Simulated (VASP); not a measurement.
Here is the system:

```xyz
2
Lattice="0.0000 3.2376 3.2376 3.2376 0.0000 3.2376 3.2376 3.2376 0.0000" Properties=species:S:1:pos:R:3 pbc="T T T"
Sn     6.4752     6.4752     6.4752
Sn     1.6188     1.6188     1.6188
```

Calculation: revTPSS meta-GGA, VASP's PBE PAW potentials (set 64) (plane waves; VASP 6.6.1). Settings: 520 eV cut-off, 10×10×10 Γ-centred mesh, first-order Methfessel-Paxton smearing of 0.10 eV, potentials Sn_d.

### Question
Give the stress tensor in GPa (positive for a compressed cell).

### Answer

```
1.43  0.00  0.00
0.00  1.43  0.00
0.00  0.00  1.43
```
The pressure is its mean diagonal, 1.43 GPa.

The compound is Sn in the diamond structure, grey tin, stable below 13 °C. This cell is one point of a volume scan, at 0.97 of the reference volume.
